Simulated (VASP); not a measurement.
Input:

```
CELL_PARAMETERS angstrom
      4.83271     0.00000     0.00000
      0.00000     4.83271     0.00000
      0.00000     0.00000     3.24083
ATOMIC_POSITIONS crystal
  Sn 0.00000 0.00000 0.00000
  Sn 0.50000 0.50000 0.50000
  O  0.30658 0.30658 0.00000
  O  0.80658 0.19342 0.50000
  O  0.19342 0.80658 0.50000
  O  0.69342 0.69342 0.00000
```

Method: PBE GGA, VASP's PBE PAW potentials (set 64) (plane waves; VASP). Run with 520 eV cut-off, 5×5×8 Γ-centred mesh, tetrahedra with Blöchl corrections, potentials Sn_d O.

The cores are frozen, which limits the accuracy of field gradients.

### Question
Give the principal components of the electric field gradient (V/Å²), ordered as |Vzz| ≥ |Vxx| ≥ |Vyy|, and the asymmetry η = |Vxx − Vyy|/|Vzz| at each nucleus.

### Answer

```tsv
atom	Vxx	Vyy	Vzz	η
Sn1	45.3	8.7	-54.0	0.68
Sn2	45.3	8.7	-54.0	0.68
O3	63.8	49.7	-113.5	0.12
O4	63.8	49.7	-113.5	0.12
O5	63.8	49.7	-113.5	0.12
O6	63.8	49.7	-113.5	0.12
```

The compound is SnO2 in the rutile structure. It was relaxed first, which changed the volume by +6 %.
